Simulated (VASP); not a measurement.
Data:

```
CELL_PARAMETERS angstrom
      1.49657    -2.64397     0.00000
      1.49657     2.64397     0.00000
      0.00000     0.00000     5.96803
ATOMIC_POSITIONS crystal
  Cd 0.33333 0.66667 0.25000
  Cd 0.66667 0.33333 0.75000
```

Level of theory: PBE GGA, VASP's PBE PAW potentials (set 64) (plane waves; VASP). Settings: 480 eV cut-off, 14×14×6 Γ-centred mesh, first-order Methfessel-Paxton smearing of 0.10 eV, potentials Cd.

Question: Estimate the energy per atom (σ→0), band gap (on the k-mesh) with the smallest direct gap where there is one.

Answer: 
The band gap (on the k-mesh) comes out as none (metal, semimetal or under 0.01 eV). The energy per atom (σ→0) comes out as -0.741 eV/atom.

The absolute energy has meaning only against runs of the same code, potentials and settings.

The compound is Cd in the hcp structure. This cell was strained or had an atom moved on purpose.
